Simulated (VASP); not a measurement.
# NaSO3 (Pm-3m) in VASP: a series of runs

The runs below take NaSO3 through single point, with PBEsol.

Program: VASP 6.6.1. These are calculated values, not measurements. Logs are shortened: lines on timing, memory, paths and dates and some standing lists are left out, and cuts for length are marked.

### 1 The cell of the first run

It takes space group Pm-3m (No. 221, cubic). The conventional cell has a = 3.581 Å, b = 3.581 Å, c = 3.581 Å, α = 90.00°, β = 90.00°, γ = 90.00°. Na (site symmetry m-3m) has 12 O at 2.53 Å and 8 S at 3.10 Å within 3.3 Å. Within 2.4 Å of S (site symmetry m-3m) lie 6 O at 1.79 Å. Within 2.4 Å of O (site symmetry 4/mmm) lie 2 S at 1.79 Å.

### 2 Single point, PBEsol

File INCAR:

```
SYSTEM = NaSO3
PREC = Accurate
ENCUT = 520
EDIFF = 1E-6
ISMEAR = -1
SIGMA = 0.05
LREAL = .FALSE.
LASPH = .TRUE.
NELM = 60
ALGO = Normal
ISIF = 2
LWAVE = .FALSE.
LCHARG = .TRUE.
GGA = PS
LELF = .TRUE.
LVHAR = .TRUE.
NBANDS = 24
```

File KPOINTS:

```
regular mesh
0
G
  7 7 7
  0 0 0
```

File POSCAR:

```
NaSO3
1.0
    3.5812670647      0.0000000000      0.0000000000
    0.0000000000      3.5812670647      0.0000000000
    0.0000000000      0.0000000000      3.5812670647
Na S O
1 1 3
Direct
    0.0000000000      0.0000000000      0.0000000000
    0.5000000000      0.5000000000      0.5000000000
    0.5000000000      0.5000000000      0.0000000000
    0.0000000000      0.5000000000      0.5000000000
    0.5000000000      0.0000000000      0.5000000000
```

Potentials or basis: VASP PAW PBE potentials, release 64 (Na_pv, S, O).

Launch:

```
cat potpaw_PBE.64/Na_pv/POTCAR potpaw_PBE.64/S/POTCAR potpaw_PBE.64/O/POTCAR > POTCAR
mpirun -np 1 vasp_std > vasp.out
```

OUTCAR:

```text
SYSTEM = NaSO3
   PREC = Accurate
   ENCUT = 520
   EDIFF = 1E-6
   ISMEAR = -1
   LREAL = .FALSE.
   LASPH = .TRUE.
   NELM = 60
   ISIF = 2
   GGA = PS

 ion  position               nearest neighbor table
   1  0.000  0.000  0.000-
   2  0.500  0.500  0.500-   3 1.79   4 1.79   5 1.79   3 1.79   5 1.79   4 1.79
   3  0.500  0.500  0.000-   2 1.79   2 1.79
   4  0.000  0.500  0.500-   2 1.79   2 1.79
   5  0.500  0.000  0.500-   2 1.79   2 1.79

  LATTYP: Found a simple cubic cell.
 ALAT       =     3.5812670647

  Lattice vectors:

 A1 = (   3.5812670647,   0.0000000000,   0.0000000000)
 A2 = (   0.0000000000,   3.5812670647,   0.0000000000)
 A3 = (   0.0000000000,   0.0000000000,   3.5812670647)

Analysis of symmetry for initial positions (statically):
=====================================================================
 Subroutine PRICEL returns:
 Original cell was already a primitive cell.

 Routine SETGRP: Setting up the symmetry group for a
 simple cubic supercell.

 Subroutine GETGRP returns: Found 48 space group operations
 (whereof 48 operations were pure point group operations)
 out of a pool of 48 trial point group operations.

The static configuration has the point symmetry O_h .

Analysis of symmetry for dynamics (positions and initial velocities):
=====================================================================
 Subroutine PRICEL returns:
 Original cell was already a primitive cell.

 Routine SETGRP: Setting up the symmetry group for a
 simple cubic supercell.

 Subroutine GETGRP returns: Found 48 space group operations
 (whereof 48 operations were pure point group operations)
 out of a pool of 48 trial point group operations.

The dynamic configuration has the point symmetry O_h .

 Subroutine INISYM returns: Found 48 space group operations
 (whereof 48 operations are pure point group operations),
 and found     1 'primitive' translations

----------------------------------------------------------------------------------------

                                     Primitive cell

  volume of cell :      45.9314

  direct lattice vectors                    reciprocal lattice vectors
     3.581267065  0.000000000  0.000000000     0.279230781  0.000000000  0.000000000
     0.000000000  3.581267065  0.000000000     0.000000000  0.279230781  0.000000000
     0.000000000  0.000000000  3.581267065     0.000000000  0.000000000  0.279230781

  length of vectors
     3.581267065  3.581267065  3.581267065     0.279230781  0.279230781  0.279230781

  position of ions in fractional coordinates (direct lattice)
     0.000000000  0.000000000  0.000000000
     0.500000000  0.500000000  0.500000000
     0.500000000  0.500000000  0.000000000
     0.000000000  0.500000000  0.500000000
     0.500000000  0.000000000  0.500000000

  ion indices of the primitive-cell ions
   primitive index   ion index
                 1           1
                 2           2
                 3           3
                 4           4
                 5           5

----------------------------------------------------------------------------------------

 KPOINTS: regular mesh

Automatic generation of k-mesh.
 Grid dimensions read from file:
 generate k-points for:    7    7    7

 Generating k-lattice:

  Cartesian coordinates                     Fractional coordinates (reciprocal lattice)
     0.039890112  0.000000000  0.000000000     0.142857143  0.000000000  0.000000000
     0.000000000  0.039890112  0.000000000     0.000000000  0.142857143  0.000000000
     0.000000000  0.000000000  0.039890112     0.000000000  0.000000000  0.142857143

  Length of vectors
     0.039890112  0.039890112  0.039890112

  Shift w.r.t. Gamma in fractional coordinates (k-lattice)
     0.000000000  0.000000000  0.000000000

 Subroutine IBZKPT returns following result:
 ===========================================

 Found     20 irreducible k-points:

 Following reciprocal coordinates:
            Coordinates               Weight
  0.000000  0.000000  0.000000      1.000000
  0.142857  0.000000  0.000000      6.000000
  0.285714  0.000000  0.000000      6.000000
  0.428571  0.000000  0.000000      6.000000
  0.142857  0.142857  0.000000     12.000000
  0.285714  0.142857  0.000000     24.000000
[... 12 lines left out ...]
  0.428571  0.428571  0.285714     24.000000
  0.428571  0.428571  0.428571      8.000000
   k-points           NKPTS =     20   k-points in BZ     NKDIM =     20   number of bands    NBANDS=     24
   number of dos      NEDOS =    301   number of ions     NIONS =      5
   total plane-waves  NPLWV =  21952
   dimension x,y,z NGX =    28 NGY =   28 NGZ =   28
   dimension x,y,z NGXF=    56 NGYF=   56 NGZF=   56
   ions per type =               1   1   3
   NGX,Y,Z   is equivalent  to a cutoff of  13.00, 13.00, 13.00 a.u.
   NGXF,Y,Z  is equivalent  to a cutoff of  26.00, 26.00, 26.00 a.u.
 SYSTEM =  NaSO3
   PREC   = accura    normal or accurate (medium, high low for compatibility)
   ISTART =      0    job   : 0-new  1-cont  2-samecut
   ICHARG =      2    charge: 1-file 2-atom 10-const
   ISPIN  =      1    spin polarized calculation?
   LNONCOLLINEAR =      F non collinear calculations
   LSORBIT =      F    spin-orbit coupling
   LASPH  =      T    aspherical Exc in radial PAW
   ENCUT  =  520.0 eV  38.22 Ry    6.18 a.u.   6.66  6.66  6.66*2*pi/ulx,y,z
   NELM   =     60;   NELMIN=  2; NELMDL= -5     # of ELM steps
   EDIFF  = 0.1E-05   stopping-criterion for ELM
   LREAL  =      F    real-space projection
   EDIFFG = 0.1E-04   stopping-criterion for IOM
   NSW    =      0    number of steps for IOM
   IBRION =     -1    ionic relax: 0-MD 1-quasi-New 2-CG
   NFREE  =      0    steps in history (QN), initial steepest desc. (CG)
   ISIF   =      2    stress and relaxation
   ISYM   =      2    0-nonsym 1-usesym 2-fastsym
   POTIM  = 0.5000    time-step for ionic-motion
   TEBEG  =    0.0;   TEEND  =   0.0 temperature during run
   PSTRESS=    0.0 pullay stress
   NELECT =      31.0000    total number of electrons
   NUPDOWN=      -1.0000    fix difference up-down
   EMIN   =  10.00;   EMAX   =-10.00  energy-range for DOS
   EFERMI =   0.00;   METHOD = LEGACY
   ISMEAR =    -1;   SIGMA  =   0.05  broadening in eV -4-tet -1-fermi 0-gaus
   EFERMI_NEDOS =   21; number of points for ismear=-14 and -15
   IALGO  =     38    algorithm
   IMIX   =      4    mixing-type and parameters
     AMIX     =   0.40;   BMIX     =  1.00
     AMIX_MAG =   1.60;   BMIX_MAG =  1.00
  volume/ion in A,a.u.               =       9.19        61.99
  Fermi-wavevector in a.u.,A,eV,Ry     =   1.436014  2.713673 28.057068  2.062136
  Thomas-Fermi vector in A             =   2.555249
   LORBIT       =      0    0 simple, 1 ext, 2 COOP (PROOUT), +10 PAW based schemes
   GGA     = PS    functional components
   LHFCALC =     F    Hartree Fock is set to
   AEXX    =    0.0000 exact exchange contribution
   IVDW    =     0    specifies the selected vdW correction
   LEPSILON=     F    determine dielectric tensor
   LRPA    =     F    only Hartree local field effects (RPA)
 non-spin polarized calculation
  energy-cutoff  :      520.00
  volume of cell :       45.93
 maximum number of plane-waves:      1259
 NGX is ok and might be reduce to    28
   NGX = 13   NGY = 13   NGZ = 13

 number of electron      31.0000025 magnetization

 Free energy of the ion-electron system (eV)
  ---------------------------------------------------
  ext. energy  EPLUGINS =         0.00000000
  ---------------------------------------------------
  free energy    TOTEN  =       -25.01286521 eV

  energy without entropy =      -25.00664110  energy(sigma->0) =      -25.00975315

 E-fermi :   5.1064     XC(G=0): -11.5957

 val. band max:        5.0474996953   @ k =   0.4286   0.1429   0.1429
 cond. band min:       5.4651532541   @ k =   0.4286   0.2857   0.1429
 fundamental gap:      0.4176535588
 Fermi energy:         5.1064363784

 k-point     1 :       0.0000    0.0000    0.0000
  band No.  band energies     occupation
      1     -17.7280      2.00000
      2     -16.2829      2.00000
      3     -16.2829      2.00000
      4     -16.2829      2.00000
      5     -12.2682      2.00000
      6     -12.2682      2.00000
[... 16 lines left out ...]
     23      15.4167      0.00000
     24      17.3299      0.00000

 k-point     2 :       0.1429    0.0000    0.0000
  band No.  band energies     occupation
      1     -17.6273      2.00000
      2     -16.2812      2.00000
      3     -16.2812      2.00000
      4     -16.2623      2.00000
      5     -12.5681      2.00000
      6     -12.2589      2.00000
[... 16 lines left out ...]
     23      16.0569      0.00000
     24      17.2575      0.00000

 k-point     3 :       0.2857    0.0000    0.0000
  band No.  band energies     occupation
      1     -17.3877      2.00000
      2     -16.2775      2.00000
      3     -16.2775      2.00000
      4     -16.1681      2.00000
      5     -13.2815      2.00000
      6     -12.2371      2.00000
[... 16 lines left out ...]
     23      17.1553      0.00000
     24      17.1553      0.00000

 k-point     4 :       0.4286    0.0000    0.0000
  band No.  band energies     occupation
      1     -17.1920      2.00000
      2     -16.2745      2.00000
      3     -16.2745      2.00000
      4     -15.9777      2.00000
      5     -13.9528      2.00000
      6     -12.2199      2.00000
[... 16 lines left out ...]
     23      17.9093      0.00000
     24      17.9093      0.00000

 k-point     5 :       0.1429    0.1429    0.0000
  band No.  band energies     occupation
      1     -17.5228      2.00000
      2     -16.3000      2.00000
      3     -16.2796      2.00000
      4     -16.2251      2.00000
      5     -12.6665      2.00000
      6     -12.4228      2.00000
[... 16 lines left out ...]
     23      16.4194      0.00000
     24      17.4470      0.00000

 k-point     6 :       0.2857    0.1429    0.0000
  band No.  band energies     occupation
      1     -17.2717      2.00000
      2     -16.3060      2.00000
      3     -16.2761      2.00000
      4     -16.1327      2.00000
      5     -13.2728      2.00000
      6     -12.4643      2.00000
[... 16 lines left out ...]
     23      17.2473      0.00000
     24      17.4368      0.00000
[... 271 lines left out ...]
 k-point    17 :       0.2857    0.2857    0.2857
  band No.  band energies     occupation
      1     -16.6364      2.00000
      2     -16.3163      2.00000
      3     -16.3163      2.00000
      4     -15.8518      2.00000
      5     -13.3464      2.00000
      6     -13.3464      2.00000
[... 16 lines left out ...]
     23      18.7008      0.00000
     24      18.9730      0.00000

 k-point    18 :       0.4286    0.2857    0.2857
  band No.  band energies     occupation
      1     -16.4792      2.00000
      2     -16.3330      2.00000
      3     -16.3009      2.00000
      4     -15.5571      2.00000
      5     -13.7914      2.00000
      6     -13.3398      2.00000
[... 16 lines left out ...]
     23      19.2479      0.00000
     24      19.3548      0.00000

 k-point    19 :       0.4286    0.4286    0.2857
  band No.  band energies     occupation
      1     -16.3703      2.00000
      2     -16.3412      2.00000
      3     -16.2988      2.00000
      4     -15.1270      2.00000
      5     -13.7968      2.00000
      6     -13.7083      2.00000
[... 16 lines left out ...]
     23      19.4517      0.00000
     24      20.2478      0.00000

 k-point    20 :       0.4286    0.4286    0.4286
  band No.  band energies     occupation
      1     -16.3295      2.00000
      2     -16.3161      2.00000
      3     -16.3161      2.00000
      4     -14.4922      2.00000
      5     -13.8012      2.00000
      6     -13.8012      2.00000
[... 16 lines left out ...]
     23      19.4935      0.00000
     24      21.1533      0.00000

------------------------ aborting loop because EDIFF is reached ----------------------------------------

  FORCE on cell =-STRESS in cart. coord.  units (eV):
  Direction    XX          YY          ZZ          XY          YZ          ZX
  --------------------------------------------------------------------------------------
  -------------------------------------------------------------------------------------
  Total       -0.0131616     -0.0131616     -0.0131616      0.0000000      0.0000000     -0.0000000
  in kB       -0.4591033     -0.4591033     -0.4591033      0.0000000      0.0000000     -0.0000000
  external PRESSURE =      -0.4591033 kB  Pullay stress =       0.0000000 kB

 VOLUME and BASIS-vectors are now :
 -----------------------------------------------------------------------------
  energy-cutoff  :      520.00
  volume of cell :       45.93
      direct lattice vectors                 reciprocal lattice vectors
     3.581267065  0.000000000  0.000000000     0.279230781  0.000000000  0.000000000
     0.000000000  3.581267065  0.000000000     0.000000000  0.279230781  0.000000000
     0.000000000  0.000000000  3.581267065     0.000000000  0.000000000  0.279230781

 POSITION                                       TOTAL-FORCE (eV/Angst)
 -----------------------------------------------------------------------------------
      0.00000      0.00000      0.00000         0.000000      0.000000      0.000000
      1.79063      1.79063      1.79063         0.000000      0.000000      0.000000
      1.79063      1.79063      0.00000         0.000000      0.000000      0.000000
      0.00000      1.79063      1.79063         0.000000      0.000000      0.000000
      1.79063      0.00000      1.79063         0.000000      0.000000      0.000000
 -----------------------------------------------------------------------------------
    total drift:                                0.000000      0.000000      0.000000

  FREE ENERGIE OF THE ION-ELECTRON SYSTEM (eV)
  ---------------------------------------------------
  free  energy   TOTEN  =       -25.0128652066 eV

  energy  without entropy=      -25.0066410966  energy(sigma->0) =      -25.00975315
```

It took 36 s on 1 thread of AMD EPYC 7R43 (Zen 3), shared host; peak memory 0.12 GiB.

What came out:

| Quantity | Value |
| --- | --- |
| Free energy | -25.0129 eV |
| Pressure | 0.0 GPa |
| Band gap on the k mesh | zero (an odd number of electrons rules out a gap without spin polarisation) |

Caveat: the PAW data sets were made with another functional, which shifts forces and pressure a little; an odd number of electrons without spin polarisation forces a metal; a magnetic or distorted state may lie lower.

### 3 Single point, PBEsol

This run uses another cell than the first one, of 9.09 Å³/atom.

File INCAR:

```
SYSTEM = NaSO3
PREC = Accurate
ENCUT = 520
EDIFF = 1E-7
ISMEAR = -1
SIGMA = 0.05
LREAL = .False.
LASPH = .True.
NELM = 80
ALGO = Normal
ISIF = 2
LWAVE = .False.
LCHARG = .True.
GGA = PS
LELF = .True.
LVHAR = .True.
NBANDS = 24
```

File KPOINTS:

```
regular mesh
0
Gamma
  7 7 7
  0 0 0
```

POSCAR, as its differences from that of step 2:

```diff
@@ -2,5 +2,5 @@
 1.0
-    3.5812670647      0.0000000000      0.0000000000
-    0.0000000000      3.5812670647      0.0000000000
-    0.0000000000      0.0000000000      3.5812670647
+    3.5692894934      0.0000000000      0.0000000000
+    0.0000000000      3.5692894934      0.0000000000
+    0.0000000000      0.0000000000      3.5692894934
 Na S O
```

Potentials or basis: VASP PAW PBE potentials, release 64 (Na_pv, S, O).

Launch:

```
cat potpaw_PBE.64/Na_pv/POTCAR potpaw_PBE.64/S/POTCAR potpaw_PBE.64/O/POTCAR > POTCAR
mpirun -np 1 vasp_std > vasp.out
```

It took 34 s on 1 thread of AMD EPYC 7R43 (Zen 3), shared host; peak memory 0.12 GiB.

It converged, with:

```
Free energy            : -25.0100 eV
Pressure               : 1.5 GPa
Band gap on the k mesh : zero (an odd number of electrons rules out a gap without spin polarisation)
```

Levels at points of the mesh, in eV from the Fermi level:
```csv
k point,band 14,band 15,band 16,band 17,band 18,band 19
"(0.00, 0.00, 0.00)",-1.70,-1.70,-1.70,6.56,9.82,9.82
```

Caveat: the PAW data sets were made with another functional, which shifts forces and pressure a little; an odd number of electrons without spin polarisation forces a metal; a magnetic or distorted state may lie lower.

(Part 1 of 2 ends here.)
